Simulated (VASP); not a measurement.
Cu3Au (L1_2) relaxed at rising pressure, in one space group throughout; other phases were not tried. The pressures are those reached. All values below come from PBE GGA, VASP's PBE PAW potentials (set 64) (plane waves; VASP).

```csv
P (GPa),V (Å³/atom),k-mesh
0.12,13.550,8×8×8
5.05,13.120,8×8×8
10.05,12.755,8×8×8
19.85,12.174,8×8×8
30.08,11.702,9×9×9
```

A change of mesh leaves a small step in the series.

**Question.** Fit an equation of state and predict the volume at 44.96 GPa.

**Answer.** Least squares on the third-order Birch-Murnaghan form, P = (3B0/2)(y⁷ − y⁵)[1 + (3/4)(B′ − 4)(y² − 1)] with y = (V0/V)^(1/3), gives V0 = 13.563 Å³/atom, B0 = 140 GPa and B′ = 5.1, and so 11.158 Å³/atom. The run gave 11.163 Å³/atom, +0.0 % from the fit.

Pressures at which the relaxation failed are left out.

The compound is Cu3Au in the L1_2 structure.
